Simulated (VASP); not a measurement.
Level of theory: PBEsol GGA, VASP's PBE PAW potentials (set 64) (plane waves; VASP). For the alloy's cell: Settings: 400 eV cut-off, 4×4×7 Γ-centred mesh, tetrahedra with Blöchl corrections, potentials Cd Te Se.

| end member | E (eV/atom) | V (Å³/atom) | gap (eV) |
|---|---|---|---|
| CdSe (zinc blende) | -3.0875 | 28.09 | 0.48 |
| CdTe (zinc blende) | -2.7442 | 34.08 | 0.66 |

An ordered cell with a fraction 0.25 of the second end member relaxes to

```
CELL_PARAMETERS angstrom
      0.00215     6.18738     6.17349
      6.18738     0.00215     6.17349
      3.09476     3.09476     0.00000
ATOMIC_POSITIONS crystal
  Cd 0.99040 0.99040 0.01920
  Cd 0.99451 0.51432 0.99118
  Cd 0.51432 0.99451 0.99118
  Cd 0.50072 0.50072 0.99855
  Te 0.12614 0.12614 0.24771
  Se 0.12688 0.62288 0.25024
  Se 0.62288 0.12688 0.25024
  Se 0.62415 0.62415 0.25170
```

Unless said otherwise, spin-orbit coupling is left out, though it shifts the bands of the heavy elements here.

Question: Estimate the mixing energy, the deviation from a linear volume and the gap.

Answer: Its energy is -2.9890 eV/atom, so the mixing energy is 13 meV/atom. The volume of 29.54 Å³/atom lies -0.1 % from the linear mean. The gap is 0.23 eV against a linear mean of 0.53 eV, a bowing parameter of 1.6 eV for this ordering.
